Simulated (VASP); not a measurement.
Computed with PBE GGA with D3 dispersion (Becke-Johnson damping), VASP's PBE PAW potentials (set 64) (plane waves; VASP).

A VASP calculation is set up with these files.

INCAR:
```
SYSTEM = Mg2Sn
PREC = Accurate; ENCUT = 520; LREAL = .FALSE.
LASPH = .TRUE.
EDIFF = 1E-7; NELM = 100; ALGO = Normal
LMAXMIX = 4
ISMEAR = -5
GGA = PE; IVDW = 12
ISIF = 2
LWAVE = .FALSE.; LCHARG = .TRUE.; LORBIT = 11
NEDOS = 601
LEFG = .TRUE.
```

KPOINTS:
```
Automatic mesh
0
Gamma
9 9 9
0 0 0
```

File POSCAR:
```
Mg2Sn
1
    0.0000000000     3.3537221789     3.3537221789
    3.3537221789     0.0000000000     3.3537221789
    3.3537221789     3.3537221789    -0.0000000000
Mg Sn
2 1
Direct
  0.2500000000   0.2500000000   0.2500000000
  0.7500000000   0.7500000000   0.7500000000
  1.0000000000   1.0000000000   1.0000000000
```

POTCAR, in this order: Mg Sn_d (PBE.64 set). Program: vasp_std.

Task: What will the output report for the number of irreducible k-points (NKPTS), largest plane-wave count, number of space-group operations, FFT grid (NGX, NGY, NGZ)?

Result: 
number of irreducible k-points (NKPTS): 35
largest plane-wave count: 2085
number of space-group operations: 48
FFT grid (NGX, NGY, NGZ): 36 × 36 × 36

The compound is Mg2Sn in the antifluorite structure. It was relaxed first.
